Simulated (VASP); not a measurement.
Data:

```
CELL_PARAMETERS angstrom
     -1.84151     1.84151     1.84151
      1.84151    -1.84151     1.84151
      1.84151     1.84151    -1.84151
ATOMIC_POSITIONS crystal
  Cs 0.00000 0.00000 0.00000
```

Computed with LDA (Ceperley-Alder, Perdew-Zunger), VASP's LDA PAW potentials (set 64) (plane waves; VASP). Settings: 500 eV cut-off, 14×14×14 Γ-centred mesh, first-order Methfessel-Paxton smearing of 0.10 eV, potentials Cs_sv.

Energy and stress use the plane-wave basis of the starting cell.

Problem. The ions, cell shape and volume at an external pressure of 45.0 GPa are relaxed. What does this cell relax into?

Solution. 
```
CELL_PARAMETERS angstrom
     -1.78560     1.78560     1.78560
      1.78560    -1.78560     1.78560
      1.78560     1.78560    -1.78560
ATOMIC_POSITIONS crystal
  Cs 0.00000 0.00000 0.00000
```
Space group Im-3m (229), at a tolerance of 0.03 Å.

Problem. How do energy and volume change from the first to the last step?

Solution. The energy (σ→0) changes by +508.2 meV/atom and the volume by -8.8 %, in 5 ionic steps.

| step | E(σ→0) (eV) | max force (eV/Å) | pressure (GPa) | volume (Å³) |
|---|---|---|---|---|
| 1 | 0.7203 | 0.000 | 29.87 | 24.98 |
| 2 | 3.8863 | 0.000 | 129.79 | 17.39 |
| 3 | 1.1725 | 0.000 | 43.31 | 22.98 |
| 4 | 1.2154 | 0.000 | 44.61 | 22.82 |
| 5 | 1.2285 | 0.000 | 45.00 | 22.77 |

The crystal is Cs held in the bcc structure, which is hypothetical at this pressure: real Cs is bcc only at low pressure and takes other structures when squeezed this far. This run relaxes it under an external pressure of 45 GPa. Symmetry was kept, so distortions that lower it aren't found.
